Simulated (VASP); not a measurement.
# CaMnO3 (Pm-3m) in VASP: single point with r2SCAN

Aim: the single point of CaMnO3 with r2SCAN.

Program: VASP 6.6.1. These are calculated values, not measurements. Logs are shortened: lines on timing, memory, paths and dates and some standing lists are left out, and cuts for length are marked.

### 1 The cell of the first run

The structure is cubic, space group Pm-3m (No. 221). The conventional cell has a = 3.747 Å, b = 3.747 Å, c = 3.747 Å, α = 90.00°, β = 90.00°, γ = 90.00°. Mn (site symmetry m-3m) has 6 O at 1.87 Å within 2.5 Å. O (site symmetry 4/mmm) has 2 Mn at 1.87 Å within 2.5 Å. Ca (site symmetry m-3m) has 12 O at 2.65 Å and 8 Mn at 3.25 Å within 3.5 Å.

### 2 Single point, r2SCAN, collinear spin, ferrimagnetic start

The input, POSCAR:

```
CaMnO3
1.0
    3.7473266100      0.0000000000      0.0000000000
    0.0000000000      3.7473266100      0.0000000000
    0.0000000000      0.0000000000      3.7473266100
Mn O Ca
1 3 1
Direct
    0.0000000000      0.0000000000      0.0000000000
    0.5000000000      0.0000000000      0.0000000000
    0.0000000000      0.5000000000      0.0000000000
    0.0000000000      0.0000000000      0.5000000000
    0.5000000000      0.5000000000      0.5000000000
```

The input, INCAR.step1:

```
SYSTEM = CaMnO3
PREC = Accurate ; ENCUT = 770
ISMEAR = -1 ; SIGMA = 0.1
LREAL = .FALSE. ; LASPH = .TRUE.
NELM = 200 ; ISPIN = 2
MAGMOM = -2 0.6 0.6 0.6 0.6 ; LMAXMIX = 4
NBANDS = 34 ; GGA = PE
ALGO = Normal ; EDIFF = 1E-5
LWAVE = .TRUE. ; LCHARG = .FALSE.
GGA_COMPAT = .FALSE.
```

The input, INCAR.step2:

```
SYSTEM = CaMnO3
PREC = Accurate ; ENCUT = 770
EDIFF = 1E-6 ; ISMEAR = -1
SIGMA = 0.1 ; LREAL = .FALSE.
LASPH = .TRUE. ; NELM = 200
ALGO = Normal ; ISIF = 2
LWAVE = .FALSE. ; LCHARG = .TRUE.
ISPIN = 2 ; MAGMOM = -2 0.6 0.6 0.6 0.6
LORBIT = 11 ; LMAXMIX = 4
METAGGA = R2SCAN ; LMIXTAU = .TRUE.
LELF = .TRUE. ; LVHAR = .TRUE.
NBANDS = 34 ; ISTART = 1
GGA_COMPAT = .FALSE.
```

The input, KPOINTS:

```
Automatic mesh
0
G
  6 6 6
  0 0 0
```

Potentials or basis: VASP PAW PBE potentials, release 64 (Mn_sv, O, Ca_sv).

On the command line:

```bash
> cat potpaw_PBE.64/Mn_sv/POTCAR potpaw_PBE.64/O/POTCAR potpaw_PBE.64/Ca_sv/POTCAR > POTCAR
> cp INCAR.step1 INCAR
> mpirun -np 1 vasp_std > vasp.out
> cp INCAR.step2 INCAR
> mpirun -np 1 vasp_std > vasp.out
```

OUTCAR:

```text
SYSTEM = CaMnO3
   PREC = Accurate
   ENCUT = 770
   EDIFF = 1E-6
   ISMEAR = -1
   LREAL = .FALSE.
   LASPH = .TRUE.
   NELM = 200
   ISIF = 2
   ISPIN = 2
   LORBIT = 11
   METAGGA = R2SCAN
   ISTART = 1

 ion  position               nearest neighbor table
   1  0.000  0.000  0.000-   2 1.87   3 1.87   4 1.87   4 1.87   3 1.87   2 1.87
   2  0.500  0.000  0.000-   1 1.87   1 1.87
   3  0.000  0.500  0.000-   1 1.87   1 1.87
   4  0.000  0.000  0.500-   1 1.87   1 1.87
   5  0.500  0.500  0.500-

  LATTYP: Found a simple cubic cell.
 ALAT       =     3.7473266100

  Lattice vectors:

 A1 = (   3.7473266100,   0.0000000000,   0.0000000000)
 A2 = (   0.0000000000,   3.7473266100,   0.0000000000)
 A3 = (   0.0000000000,   0.0000000000,   3.7473266100)

Analysis of symmetry for initial positions (statically):
=====================================================================
 Subroutine PRICEL returns:
 Original cell was already a primitive cell.

 Routine SETGRP: Setting up the symmetry group for a
 simple cubic supercell.

 Subroutine GETGRP returns: Found 48 space group operations
 (whereof 48 operations were pure point group operations)
 out of a pool of 48 trial point group operations.

The static configuration has the point symmetry O_h .

Analysis of symmetry for dynamics (positions and initial velocities):
=====================================================================
 Subroutine PRICEL returns:
 Original cell was already a primitive cell.

 Routine SETGRP: Setting up the symmetry group for a
 simple cubic supercell.

 Subroutine GETGRP returns: Found 48 space group operations
 (whereof 48 operations were pure point group operations)
 out of a pool of 48 trial point group operations.

The dynamic configuration has the point symmetry O_h .

Analysis of structural, dynamic, and magnetic symmetry:
=====================================================================
 Subroutine PRICEL returns:
 Original cell was already a primitive cell.

 Routine SETGRP: Setting up the symmetry group for a
 simple cubic supercell.

 Subroutine GETGRP returns: Found 48 space group operations
 (whereof 48 operations were pure point group operations)
 out of a pool of 48 trial point group operations.

The overall configuration has the point symmetry O_h .

 Subroutine INISYM returns: Found 48 space group operations
[... 125 lines left out ...]
   AEXX    =    0.0000 exact exchange contribution
   IVDW    =     0    specifies the selected vdW correction
   LEPSILON=     F    determine dielectric tensor
   LRPA    =     F    only Hartree local field effects (RPA)
 spin polarized calculation
  energy-cutoff  :      770.00
  volume of cell :       52.62
 maximum number of plane-waves:      2572
 NGX is ok and might be reduce to    36
   NGX = 17   NGY = 17   NGZ = 17

 number of electron      42.9999998 magnetization      -3.0728408

 Free energy of the ion-electron system (eV)
  ---------------------------------------------------
  ext. energy  EPLUGINS =         0.00000000
  ---------------------------------------------------
  free energy    TOTEN  =       -52.74862794 eV

  energy without entropy =      -52.72961190  energy(sigma->0) =      -52.73911992

 E-fermi :   5.1811     XC(G=0): -12.3438

 val. band max:        5.1686791764   @ k =   0.5000   0.0000   0.0000
 cond. band min:       5.7809020785   @ k =   0.1667   0.1667   0.0000
 fundamental gap:      0.6122229021
 Fermi energy:         5.1811035332

 spin component 1

 k-point     1 :       0.0000    0.0000    0.0000
  band No.  band energies     occupation
      1     -75.8500      1.00000
      2     -43.3102      1.00000
      3     -43.3102      1.00000
      4     -43.3102      1.00000
      5     -35.3055      1.00000
      6     -15.4048      1.00000
[... 709 lines left out ...]
     32      20.4253      0.00000
     33      20.4253      0.00000
 Fermi energy:         5.1811035332

 spin component 2

 k-point     1 :       0.0000    0.0000    0.0000
  band No.  band energies     occupation
      1     -79.7596      1.00000
      2     -47.2089      1.00000
      3     -47.2089      1.00000
      4     -47.2088      1.00000
      5     -35.3134      1.00000
      6     -15.4140      1.00000
[... 709 lines left out ...]
     32      20.1921      0.00000
     33      20.1921      0.00000
 [bands above 33 left out]

------------------------ aborting loop because EDIFF is reached ----------------------------------------

  FORCE on cell =-STRESS in cart. coord.  units (eV):
  Direction    XX          YY          ZZ          XY          YZ          ZX
  --------------------------------------------------------------------------------------
  -------------------------------------------------------------------------------------
  Total       -0.6203989     -0.6203989     -0.6203989      0.0000000     -0.0000000      0.0000000
  in kB      -18.8893477    -18.8893477    -18.8893477      0.0000000     -0.0000000      0.0000000
  external PRESSURE =     -18.8893477 kB  Pullay stress =       0.0000000 kB

 VOLUME and BASIS-vectors are now :
 -----------------------------------------------------------------------------
  energy-cutoff  :      770.00
  volume of cell :       52.62
      direct lattice vectors                 reciprocal lattice vectors
     3.747326610  0.000000000  0.000000000     0.266856910  0.000000000  0.000000000
     0.000000000  3.747326610  0.000000000     0.000000000  0.266856910  0.000000000
     0.000000000  0.000000000  3.747326610     0.000000000  0.000000000  0.266856910

 POSITION                                       TOTAL-FORCE (eV/Angst)
 -----------------------------------------------------------------------------------
      0.00000      0.00000      0.00000         0.000000      0.000000      0.000000
      1.87366      0.00000      0.00000         0.000000      0.000000      0.000000
      0.00000      1.87366      0.00000         0.000000      0.000000      0.000000
      0.00000      0.00000      1.87366         0.000000      0.000000      0.000000
      1.87366      1.87366      1.87366         0.000000      0.000000      0.000000
 -----------------------------------------------------------------------------------
    total drift:                                0.000000      0.000000     -0.000000

  FREE ENERGIE OF THE ION-ELECTRON SYSTEM (eV)
  ---------------------------------------------------
  free  energy   TOTEN  =       -52.7486279394 eV

  energy  without entropy=      -52.7296118971  energy(sigma->0) =      -52.73911992

 total charge

# of ion       s       p       d       tot
------------------------------------------
    1        2.197   6.121   4.413  12.732
    2        1.563   3.518   0.000   5.080
    3        1.563   3.518   0.000   5.080
    4        1.563   3.518   0.000   5.080
    5        2.013   5.854   0.196   8.064
--------------------------------------------------
tot          8.898  22.528   4.610  36.036

 magnetization (x)

# of ion       s       p       d       tot
------------------------------------------
    1       -0.008  -0.007  -2.634  -2.649
    2       -0.002  -0.078   0.000  -0.080
    3       -0.002  -0.078   0.000  -0.080
    4       -0.002  -0.078   0.000  -0.080
    5       -0.001  -0.001  -0.004  -0.006
--------------------------------------------------
tot         -0.016  -0.241  -2.639  -2.896
```

OSZICAR.step1:

```text
N       E                     dE             d eps       ncg     rms          rms(c)
DAV:   1     0.688639002357E+03    0.68864E+03   -0.27129E+04  2752   0.192E+03
DAV:   2     0.236453675283E+02   -0.66499E+03   -0.62909E+03  2744   0.571E+02
DAV:   3    -0.413783701555E+02   -0.65024E+02   -0.62386E+02  3648   0.187E+02
DAV:   4    -0.465711349440E+02   -0.51928E+01   -0.51589E+01  4752   0.444E+01
DAV:   5    -0.467426402486E+02   -0.17151E+00   -0.17128E+00  3752   0.780E+00    0.316E+01
DAV:   6    -0.458770570664E+02    0.86558E+00   -0.11704E+02  3940   0.105E+02    0.745E+01
DAV:   7    -0.375033960305E+02    0.83737E+01   -0.79410E+01  3640   0.103E+02    0.111E+01
DAV:   8    -0.371116955209E+02    0.39170E+00   -0.29466E+00  3810   0.203E+01    0.700E+00
DAV:   9    -0.371532592136E+02   -0.41564E-01   -0.60692E-01  4698   0.737E+00    0.442E+00
DAV:  10    -0.371325099457E+02    0.20749E-01   -0.67986E-02  4330   0.353E+00    0.232E+00
DAV:  11    -0.371274515534E+02    0.50584E-02   -0.21867E-02  4008   0.193E+00    0.106E+00
DAV:  12    -0.371279136858E+02   -0.46213E-03   -0.15933E-03  4354   0.440E-01    0.480E-01
DAV:  13    -0.371275179629E+02    0.39572E-03   -0.67105E-04  4144   0.365E-01    0.288E-01
DAV:  14    -0.371273774871E+02    0.14048E-03   -0.32498E-04  4338   0.187E-01    0.136E-01
DAV:  15    -0.371273431069E+02    0.34380E-04   -0.77196E-05  3596   0.956E-02    0.682E-02
DAV:  16    -0.371273356285E+02    0.74783E-05   -0.14574E-05  1978   0.416E-02
   1 F= -.37127336E+02 E0= -.37109566E+02  d E =-.355389E-01  mag=    -3.0037
```

It took 4.9 min on 1 thread of AMD EPYC 9R45 (Zen 5), shared host; peak memory 0.29 GiB.

What came out:

```yaml
Free_energy: -52.7486 eV
Pressure: -1.9 GPa
Net_moment: -3.07 μB per cell
Site_moments: Mn -2.65; O -0.08; Ca -0.01 μB
Valence_electrons_inside_the_program's_atomic_spheres: Mn 12.73; O 5.08; Ca 8.06
```

Caveat: the PAW data sets were made with another functional, which shifts forces and pressure a little; a cell with one magnetic atom can't hold antiferromagnetic order, which such compounds often take; semilocal functionals often make such compounds metallic where correlation or magnetic order opens a gap, which also shifts bond lengths. With open d or f shells a metallic result of r2SCAN can be an artefact of self-interaction; +U or a hybrid may open a gap.
